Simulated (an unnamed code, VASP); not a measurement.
**TiTe2 in two plane-wave programs**

Aim: how closely do two programs agree when they are given the same cell, functional and k mesh? The cell is taken from a series of runs on this material, whose earlier steps may have relaxed, scaled, displaced or heated it; both programs get it as it stands.

Main program and level: unnamed code; plane waves, with VASP 6.6.1 beside it; PBE.

## (1) Starting point

The cell holds 3 atoms: 1 Ti and 2 Te. Its edges and angles: a = 3.860 Å, b = 3.776 Å, c = 31.000 Å, α = 90.0°, β = 90.0°, γ = 120.7°. Vacuum lies along c.

Structure file:

```cif
data_structure
_symmetry_space_group_name_H-M 'P 1'
_symmetry_Int_Tables_number 1
_cell_length_a 3.8603
_cell_length_b 3.7763
_cell_length_c 31.0000
_cell_angle_alpha 90.000
_cell_angle_beta 90.000
_cell_angle_gamma 120.739
_cell_volume 388.42
loop_
_atom_site_label
_atom_site_type_symbol
_atom_site_fract_x
_atom_site_fract_y
_atom_site_fract_z
_atom_site_occupancy
Ti1 Ti 0.33134 0.66268 0.32258 1
Te2 Te 0.66766 0.33533 0.37970 1
Te3 Te 0.66766 0.33533 0.26547 1
```

## (2) VASP: zone-centre phonons, PBE, pair 1

Second derivatives magnify differences that forces hide, and they need a tight electronic threshold.

Lines of VASP's logs that name or quote its potential files are left out.

The input, INCAR:

```
SYSTEM = TiTe2
PREC = Accurate
ENCUT = 500
EDIFF = 1E-08
NELM = 120
ISMEAR = 0
SIGMA = 0.01
LREAL = .FALSE.
ALGO = Normal
GGA = PE
NBANDS = 18
LASPH = .TRUE.
LORBIT = 11
LWAVE = .FALSE.
LCHARG = .FALSE.
ISIF = 2
IBRION = 8
GGA_COMPAT = .FALSE.
EFERMI = MIDGAP
NELMDL = -8
KPAR = 2
```

The input, POSCAR:

```
TiTe2
1.0
    3.8603046438      0.0000000000      0.0000000000
   -1.9301523219      3.2457494057      0.0000000000
    0.0000000000      0.0000000000     31.0000000000
Ti Te
1 2
Direct
    0.3313399161      0.6626798323      0.3225806452
    0.6676633752      0.3353267505      0.3796951530
    0.6676633752      0.3353267505      0.2654661374
```

The input, KPOINTS:

```
Automatic mesh
0
Gamma
12 12 1
0 0 0
```

Potentials, in the order of the species: Ti_sv and Te (PBE family, release 64).

Started as:

```
> mpirun -np 2 vasp_std
```

Numbers of over 12 decimals in the logs are rounded to 6 here.

The log of the run:

```text
[banner, memory and clock lines left out]
running    2 mpi-ranks, on    1 nodes
 distrk:  each k-point on    1 cores,    2 groups
 distr:  one band on    1 cores,    1 groups

 POSCAR found type information on POSCAR TiTe
 POSCAR found :  2 types and       3 ions
 LDA part: xc-table for (Slater+PW92), standard interpolation
 POSCAR, INCAR and KPOINTS ok, starting setup
 FFT: planning ... GRIDC
 FFT: planning ... GRID_SOFT
 FFT: planning ... GRID
 WAVECAR not read
 entering main loop
       N       E                     dE             d eps       ncg     rms          rms(c)
DAV:   1     0.146604764498E+03    0.14660E+03   -0.98448E+03  1892   0.931E+02
DAV:   2     0.142016826046E+01   -0.14518E+03   -0.14270E+03  2074   0.218E+02
DAV:   3    -0.171951371176E+02   -0.18615E+02   -0.18445E+02  2862   0.707E+01
DAV:   4    -0.182503238946E+02   -0.10552E+01   -0.10498E+01  2102   0.165E+01
DAV:   5    -0.183591194441E+02   -0.10880E+00   -0.10869E+00  2406   0.416E+00
DAV:   6    -0.183601541531E+02   -0.10347E-02   -0.10345E-02  2092   0.511E-01
DAV:   7    -0.183601887256E+02   -0.34572E-04   -0.34571E-04  2402   0.853E-02
DAV:   8    -0.183601890768E+02   -0.35120E-06   -0.35112E-06  2132   0.853E-03    0.118E+01
DAV:   9    -0.191722103672E+02   -0.81202E+00   -0.47645E+01  1880   0.404E+01    0.186E+01
DAV:  10    -0.165070709989E+02    0.26651E+01   -0.56947E+01  2070   0.410E+01    0.694E+00
DAV:  11    -0.160318212453E+02    0.47525E+00   -0.14813E+00  1724   0.806E+00    0.355E+00
DAV:  12    -0.158800183657E+02    0.15180E+00   -0.15438E+00  2242   0.810E+00    0.187E+00
DAV:  13    -0.158778548721E+02    0.21635E-02   -0.38873E-01  1666   0.494E+00    0.113E+00
DAV:  14    -0.158634719577E+02    0.14383E-01   -0.93204E-02  1644   0.233E+00    0.301E-01
[...]
DAV:  26    -0.158632344912E+02   -0.16607E-05   -0.19219E-08  1640   0.779E-04    0.500E-04
DAV:  27    -0.158632359530E+02   -0.14618E-05   -0.45242E-08  1568   0.547E-04    0.214E-04
DAV:  28    -0.158632366899E+02   -0.73696E-06   -0.19054E-08  1368   0.856E-04    0.373E-04
DAV:  29    -0.158632371331E+02   -0.44321E-06   -0.42638E-09  1316   0.326E-04    0.231E-04
DAV:  30    -0.158632371996E+02   -0.66469E-07    0.39030E-10  1058   0.158E-04    0.171E-04
DAV:  31    -0.158632373169E+02   -0.11732E-06   -0.18458E-09  1236   0.272E-04    0.276E-05
DAV:  32    -0.158632373309E+02   -0.14009E-07    0.77088E-10   946   0.844E-05    0.318E-05
DAV:  33    -0.158632373362E+02   -0.52714E-08    0.86184E-10   860   0.440E-05
   1 F= -.15863237E+02 E0= -.15863237E+02  d E =-.673336E-51
 Linear response reoptimize wavefunctions to high precision
DAV:   1    -0.158632373398E+02   -0.35984E-08    0.89018E-10  1150   0.298E-05
DAV:   2    -0.158632373398E+02    0.25466E-10    0.90631E-10   892   0.104E-05
 Linear response DOF=           6
 Linear response progress:
  Degree of freedom:   1/  6
       N       E                     dE             d eps       ncg     rms          rms(c)
RMM:   1    -0.741340051161E+00   -0.74134E+00    0.94655E+00  2705   0.132E+02
RMM:   2    -0.704277259434E+00    0.37063E-01   -0.35649E-01  4408   0.463E+00    0.203E-01
RMM:   3    -0.701555390350E+00    0.27219E-02   -0.22063E-02  4992   0.958E-01    0.107E-01
RMM:   4    -0.701986741599E+00   -0.43135E-03   -0.16438E-02  5651   0.469E-01    0.404E-02
RMM:   5    -0.703482376177E+00   -0.14956E-02   -0.83337E-04  5693   0.149E-01    0.163E-02
RMM:   6    -0.703973615968E+00   -0.49124E-03   -0.24293E-04  5780   0.644E-02    0.650E-03
RMM:   7    -0.703946202824E+00    0.27413E-04   -0.50420E-05  5887   0.289E-02    0.326E-03
RMM:   8    -0.703908574787E+00    0.37628E-04   -0.29244E-05  6128   0.142E-02    0.137E-03
RMM:   9    -0.703951762461E+00   -0.43188E-04   -0.24472E-05  6335   0.634E-03    0.236E-04
RMM:  10    -0.703946678265E+00    0.50842E-05   -0.11631E-05  6417   0.310E-03    0.205E-04
RMM:  11    -0.703954632812E+00   -0.79545E-05   -0.65893E-06  6214   0.185E-03    0.474E-05
[...]
N       E                     dE             d eps       ncg     rms          rms(c)
RMM:   1    -0.736610588574E+00   -0.73661E+00    0.96282E+00  1565   0.132E+02
RMM:   2    -0.700929339792E+00    0.35681E-01   -0.35565E-01  2565   0.465E+00    0.206E-01
RMM:   3    -0.698374925857E+00    0.25544E-02   -0.21250E-02  2903   0.939E-01    0.110E-01
RMM:   4    -0.698751053709E+00   -0.37613E-03   -0.16425E-02  3265   0.472E-01    0.414E-02
RMM:   5    -0.699820275360E+00   -0.10692E-02   -0.85708E-04  3190   0.154E-01    0.337E-02
RMM:   6    -0.700540598773E+00   -0.72032E-03   -0.25203E-04  3051   0.800E-02    0.157E-02
RMM:   7    -0.700870826766E+00   -0.33023E-03   -0.42743E-05  3168   0.408E-02    0.468E-03
RMM:   8    -0.700715225183E+00    0.15560E-03   -0.12733E-05  3596   0.189E-02    0.127E-03
RMM:   9    -0.700728710298E+00   -0.13485E-04   -0.31458E-06  3658   0.797E-03    0.336E-04
RMM:  10    -0.700726687934E+00    0.20224E-05   -0.99375E-07  3777   0.381E-03    0.361E-04
RMM:  11    -0.700741748242E+00   -0.15060E-04   -0.65869E-07  3346   0.226E-03    0.739E-05
RMM:  12    -0.700744330220E+00   -0.25820E-05   -0.24594E-07  3763   0.122E-03    0.725E-05
RMM:  13    -0.700741306723E+00    0.30235E-05   -0.14324E-07  3574   0.741E-04    0.414E-05
[...]
RMM:   9    -0.737090294047E+00   -0.19905E-04   -0.23249E-05  3408   0.974E-03    0.998E-04
RMM:  10    -0.737118750402E+00   -0.28456E-04   -0.19384E-05  3632   0.644E-03    0.401E-04
RMM:  11    -0.737117378841E+00    0.13716E-05   -0.13477E-05  3754   0.437E-03    0.167E-04
RMM:  12    -0.737118600615E+00   -0.12218E-05   -0.11699E-05  3483   0.353E-03    0.916E-05
RMM:  13    -0.737118374939E+00    0.22568E-06   -0.10495E-05  3593   0.287E-03    0.790E-05
RMM:  14    -0.737119380452E+00   -0.10055E-05   -0.88777E-06  3260   0.259E-03    0.491E-05
[...]
RMM:  18    -0.737118871279E+00   -0.77138E-07   -0.37077E-06  3742   0.136E-03    0.212E-04
RMM:  19    -0.737118984872E+00   -0.11359E-06   -0.30611E-06  3247   0.123E-03    0.350E-04
RMM:  20    -0.737119149351E+00   -0.16448E-06   -0.25882E-06  3500   0.111E-03    0.482E-04
RMM:  21    -0.737119076799E+00    0.72552E-07   -0.22030E-06  3499   0.100E-03    0.411E-04
RMM:  22    -0.737118843819E+00    0.23298E-06   -0.19186E-06  3652   0.918E-04    0.329E-04
RMM:  23    -0.737118873138E+00   -0.29319E-07   -0.16695E-06  3261   0.737E-04    0.372E-04
RMM:  24    -0.737118987000E+00   -0.11386E-06   -0.14974E-06  3343   0.686E-04    0.404E-04
RMM:  25    -0.737118972525E+00    0.14474E-07   -0.13325E-06  3163   0.610E-04    0.376E-04
 first order change of Fermi-energy   0.57898E-03
 force on displaced ion       1 direction 3 :   0.000  -0.010  -8.967
 Linear response progress:
  Degree of freedom:   4/  6
       N       E                     dE             d eps       ncg     rms          rms(c)
RMM:   1    -0.430152017057E-01   -0.43015E-01    0.18078E-02  6451   0.102E+00
RMM:   2    -0.419817278717E-01    0.10335E-02   -0.37305E-03  5467   0.322E-01    0.772E-02
RMM:   3    -0.422077089116E-01   -0.22598E-03   -0.75184E-04  6249   0.122E-01    0.443E-02
RMM:   4    -0.422943900469E-01   -0.86681E-04   -0.13426E-04  6667   0.488E-02    0.334E-02
RMM:   5    -0.424730312492E-01   -0.17864E-03   -0.45036E-05  5796   0.366E-02    0.381E-03
RMM:   6    -0.424720555566E-01    0.97569E-06   -0.11690E-05  6813   0.146E-02    0.350E-03
RMM:   7    -0.424678393646E-01    0.42162E-05   -0.32780E-06  6675   0.695E-03    0.148E-03
RMM:   8    -0.424678030852E-01    0.36279E-07   -0.14056E-06  6545   0.378E-03    0.507E-04
RMM:   9    -0.424689906425E-01   -0.11876E-05   -0.54480E-07  7062   0.186E-03    0.282E-04
RMM:  10    -0.424691854921E-01   -0.19485E-06    0.41991E-07  7167   0.934E-04    0.133E-04
RMM:  11    -0.424691977947E-01   -0.12303E-07   -0.31236E-07  7198   0.481E-04    0.521E-05
RMM:  12    -0.424692127272E-01   -0.14933E-07    0.24309E-07  7223   0.262E-04    0.217E-05
RMM:  13    -0.424692262253E-01   -0.13498E-07   -0.10067E-07  7207   0.142E-04    0.119E-05
RMM:  14    -0.424692289890E-01   -0.27637E-08    0.44721E-08  7118   0.827E-05    0.332E-06
 first order change of Fermi-energy  -0.79377E-04
 force on displaced ion       2 direction 1 :  -2.152   0.018  -0.002
 Linear response progress:
  Degree of freedom:   5/  6
       N       E                     dE             d eps       ncg     rms          rms(c)
RMM:   1    -0.423616323255E-01   -0.42362E-01    0.16202E-02  3731   0.101E+00
RMM:   2    -0.414008762093E-01    0.96076E-03   -0.36925E-03  3192   0.318E-01    0.760E-02
RMM:   3    -0.416267070197E-01   -0.22583E-03   -0.74460E-04  3570   0.120E-01    0.423E-02
RMM:   4    -0.417177467473E-01   -0.91040E-04   -0.13716E-04  3923   0.500E-02    0.329E-02
RMM:   5    -0.418857726161E-01   -0.16803E-03   -0.36455E-05  3257   0.356E-02    0.105E-02
RMM:   6    -0.418985568788E-01   -0.12784E-04   -0.13418E-05  3389   0.235E-02    0.704E-03
RMM:   7    -0.418979055009E-01    0.65138E-06   -0.38321E-06  3664   0.107E-02    0.373E-03
RMM:   8    -0.418935811013E-01    0.43244E-05   -0.15738E-06  4019   0.526E-03    0.628E-04
RMM:   9    -0.418931107661E-01    0.47034E-06   -0.36087E-06  4029   0.213E-03    0.432E-04
RMM:  10    -0.418935878185E-01   -0.47705E-06    0.22185E-07  4172   0.105E-03    0.176E-04
RMM:  11    -0.418938725081E-01   -0.28469E-06    0.29185E-07  4160   0.531E-04    0.675E-05
RMM:  12    -0.418940207344E-01   -0.14823E-06    0.46875E-07  4190   0.292E-04    0.303E-05
RMM:  13    -0.418940052985E-01    0.15436E-07    0.10615E-07  4129   0.160E-04    0.122E-05
RMM:  14    -0.418940307433E-01   -0.25445E-07    0.70225E-09  4197   0.907E-05    0.775E-06
RMM:  15    -0.418940378306E-01   -0.70873E-08    0.15630E-08  4024   0.518E-05    0.486E-06
 first order change of Fermi-energy   0.45354E+00
 force on displaced ion       2 direction 2 :   0.000  -1.889  -0.171
 Linear response progress:
  Degree of freedom:   6/  6
       N       E                     dE             d eps       ncg     rms          rms(c)
RMM:   1    -0.805983487470E-01   -0.80598E-01    0.35957E-02  3663   0.115E+00
RMM:   2    -0.794406298686E-01    0.11577E-02   -0.45790E-03  3380   0.325E-01    0.110E-01
RMM:   3    -0.796252474006E-01   -0.18462E-03   -0.96718E-04  2978   0.229E-01    0.131E-01
RMM:   4    -0.794136324758E-01    0.21161E-03   -0.41748E-04  2976   0.165E-01    0.474E-02
RMM:   5    -0.794327014061E-01   -0.19069E-04   -0.13514E-04  3759   0.604E-02    0.317E-02
RMM:   6    -0.794640580540E-01   -0.31357E-04   -0.33565E-05  3605   0.341E-02    0.130E-02
RMM:   7    -0.794656593404E-01   -0.16013E-05   -0.10996E-05  3798   0.164E-02    0.557E-03
RMM:   8    -0.794652587163E-01    0.40062E-06   -0.29765E-06  3819   0.870E-03    0.230E-03
RMM:   9    -0.794664933566E-01   -0.12346E-05   -0.16923E-06  3981   0.421E-03    0.630E-04
RMM:  10    -0.794675017776E-01   -0.10084E-05   -0.23480E-06  3984   0.185E-03    0.458E-04
RMM:  11    -0.794689519662E-01   -0.14502E-05    0.17322E-07  3809   0.112E-03    0.192E-04
RMM:  12    -0.794690582962E-01   -0.10633E-06    0.12530E-07  3882   0.596E-04    0.850E-05
RMM:  13    -0.794699543244E-01   -0.89603E-06   -0.32485E-07  3571   0.474E-04    0.808E-05
RMM:  14    -0.794702424835E-01   -0.28816E-06   -0.16239E-07  3695   0.250E-04    0.550E-05
RMM:  15    -0.794704697856E-01   -0.22730E-06   -0.27871E-07  3710   0.166E-04    0.286E-05
RMM:  16    -0.794705145296E-01   -0.44744E-07   -0.65767E-08  3780   0.117E-04    0.128E-05
RMM:  17    -0.794705182771E-01   -0.37475E-08   -0.40779E-08  3992   0.585E-05    0.823E-06
 first order change of Fermi-energy   0.70297E+00
 force on displaced ion       2 direction 3 :  -0.000  -0.136  -7.278
 Linear response finished
```

OUTCAR, selected parts (step 2):

```text
ion  position               nearest neighbor table
   1  0.331  0.663  0.323-   2 2.81   3 2.81   2 2.83   3 2.83   2 2.83   3 2.83
   2  0.668  0.335  0.380-   1 2.81   1 2.83   1 2.83   3 3.54
   3  0.668  0.335  0.265-   1 2.81   1 2.83   1 2.83   2 3.54

  LATTYP: Found a base centered orthorhombic cell.
 ALAT       =     3.8603046438
 B/A-ratio  =     1.6816027258
 C/A-ratio  =     8.0304542932

 Subroutine GETGRP returns: Found  4 space group operations
 (whereof  2 operations were pure point group operations)

The static configuration has the point symmetry C_1h.
 The point group associated with its full space group is C_2v.

 Found     43 irreducible k-points:

   k-points           NKPTS =     43   k-points in BZ     NKDIM =     43   number of bands    NBANDS=     18

   dimension x,y,z NGX =    28 NGY =   28 NGZ =  240
   dimension x,y,z NGXF=    56 NGYF=   56 NGZF=  480

   ENCUT  =  500.0 eV  36.75 Ry    6.06 a.u.   7.04  6.89 56.52*2*pi/ulx,y,z

   NELECT =      24.0000    total number of electrons

 k-points in reciprocal lattice and weights: Automatic mesh
   0.00000000  0.00000000  0.00000000       0.007
   0.08333333  0.00000000  0.00000000       0.028
   0.16666667  0.00000000  0.00000000       0.028
   0.25000000  0.00000000  0.00000000       0.028
   0.33333333  0.00000000  0.00000000       0.028
   0.41666667  0.00000000  0.00000000       0.028
   0.50000000  0.00000000  0.00000000       0.014
   0.00000000  0.08333333  0.00000000       0.014
   0.08333333  0.08333333  0.00000000       0.028
[...]
0.16666667  0.41666667  0.00000000       0.014
   0.00000000  0.50000000  0.00000000       0.007

 average (electrostatic) potential at core
       1 -84.1937       2 -96.5299       3 -96.5299

  Total       -1.2130122     -0.4303128      0.0397258      0.0000000      0.0000000      0.0000000
  in kB       -5.0035415     -1.7749927      0.1638644      0.0000000      0.0000000      0.0000000
  external PRESSURE =      -2.2048899 kB  Pullay stress =       0.0000000 kB

  energy-cutoff  :      500.00
  volume of cell :      388.42
      direct lattice vectors                 reciprocal lattice vectors
     3.860304644  0.000000000  0.000000000     0.259046913  0.154047629  0.000000000
    -1.930152322  3.245749406  0.000000000     0.000000000  0.308095258  0.000000000
     0.000000000  0.000000000 31.000000000     0.000000000  0.000000000  0.032258065

 POSITION                                       TOTAL-FORCE (eV/Angst)
 -----------------------------------------------------------------------------------
     -0.00000      2.15089     10.00000         0.000000     -0.001452      0.000000
      1.93015      1.08839     11.77055        -0.000000      0.000726      0.014572
      1.93015      1.08839      8.22945        -0.000000      0.000726     -0.014572
 -----------------------------------------------------------------------------------
    total drift:                                0.000001      0.000445     -0.000033

 Eigenvectors and eigenvalues of the dynamical matrix
 ----------------------------------------------------

   1 f  =    7.373844 THz    46.331228 2PiTHz  245.964957 cm-1    30.495754 meV
             X         Y         Z           dx          dy          dz
     -0.000000  2.150893 10.000000     0.000000    0.000000    0.917512
      1.930152  1.088387 11.770550    -0.000000   -0.010288   -0.281033
      1.930152  1.088387  8.229450    -0.000000    0.010288   -0.281033

   2 f  =    5.903822 THz    37.094805 2PiTHz  196.930290 cm-1    24.416233 meV
             X         Y         Z           dx          dy          dz
     -0.000000  2.150893 10.000000     0.917946   -0.000000   -0.000000
      1.930152  1.088387 11.770550    -0.280514    0.000000   -0.000000
      1.930152  1.088387  8.229450    -0.280514    0.000000    0.000000

   3 f  =    5.598596 THz    35.177015 2PiTHz  186.749053 cm-1    23.153921 meV
             X         Y         Z           dx          dy          dz
     -0.000000  2.150893 10.000000     0.000000    0.916019   -0.000000
      1.930152  1.088387 11.770550    -0.000000   -0.280628   -0.041261
      1.930152  1.088387  8.229450     0.000000   -0.280628    0.041261

   4 f  =    4.387277 THz    27.566077 2PiTHz  146.343821 cm-1    18.144313 meV
             X         Y         Z           dx          dy          dz
     -0.000000  2.150893 10.000000    -0.000000   -0.053641   -0.000000
      1.930152  1.088387 11.770550     0.000000    0.016243   -0.705902
      1.930152  1.088387  8.229450    -0.000000    0.016243    0.705902

   5 f  =    1.660261 THz    10.431726 2PiTHz   55.380338 cm-1     6.866284 meV
             X         Y         Z           dx          dy          dz
     -0.000000  2.150893 10.000000    -0.000000    0.000000    0.000000
      1.930152  1.088387 11.770550    -0.707107    0.000000    0.000000
      1.930152  1.088387  8.229450     0.707107   -0.000000    0.000000

   6 f  =    1.508771 THz     9.479888 2PiTHz   50.327184 cm-1     6.239773 meV
             X         Y         Z           dx          dy          dz
     -0.000000  2.150893 10.000000     0.000000   -0.000000    0.013625
      1.930152  1.088387 11.770550     0.000000    0.707032   -0.003642
      1.930152  1.088387  8.229450    -0.000000   -0.707032   -0.003642

   7 f/i=    0.001050 THz     0.006597 2PiTHz    0.035023 cm-1     0.004342 meV
             X         Y         Z           dx          dy          dz
     -0.000000  2.150893 10.000000    -0.000000    0.000000   -0.397474
      1.930152  1.088387 11.770550    -0.000000    0.000487   -0.648851
      1.930152  1.088387  8.229450    -0.000000   -0.000487   -0.648851

   8 f/i=    0.001170 THz     0.007349 2PiTHz    0.039014 cm-1     0.004837 meV
             X         Y         Z           dx          dy          dz
     -0.000000  2.150893 10.000000     0.000000   -0.397532   -0.000000
      1.930152  1.088387 11.770550     0.000000   -0.648833    0.000175
      1.930152  1.088387  8.229450     0.000000   -0.648833   -0.000175

   9 f/i=    0.004877 THz     0.030644 2PiTHz    0.162683 cm-1     0.020170 meV
             X         Y         Z           dx          dy          dz
     -0.000000  2.150893 10.000000     0.396706    0.000000   -0.000000
      1.930152  1.088387 11.770550     0.649086    0.000000   -0.000000
      1.930152  1.088387  8.229450     0.649086    0.000000   -0.000000

 ELASTIC MODULI CONTR FROM IONIC RELAXATION (kBar)
 Direction    XX          YY          ZZ          XY          YZ          ZX
 --------------------------------------------------------------------------------
 XX         -30.4711    -11.9782    -75.6482      0.0000      0.0000      0.0000
 YY         -11.9782    -36.7077    -77.6261      0.0000     -0.0000     -0.0000
 ZZ         -75.6482    -77.6261   -259.4752      0.0000     -0.0000      0.0000
 XY           0.0000      0.0000      0.0000     -8.5949      0.0000     -0.0000
 YZ          -0.0000     -0.0000     -0.0000      0.0000    -31.5498      0.0000
 ZX           0.0000     -0.0000      0.0000     -0.0000      0.0000    -28.2770
 --------------------------------------------------------------------------------
```

(Part 1 of 2 ends here.)

[Lines on the potential files, build, host, timing and source positions are cut from VASP's logs without a mark.]

[Logs are printed without paths, hosts, clocks, repeated set-up lines and the standing remarks that a program may print on its own settings, such as how far it seeks lower states.]

[Hosts, paths, dates, database ids (printed as entryN), source tags and the programs' standing remarks are cut or masked in the printed files.]

[VASP runs that did not converge can be left out without a line of their own.]
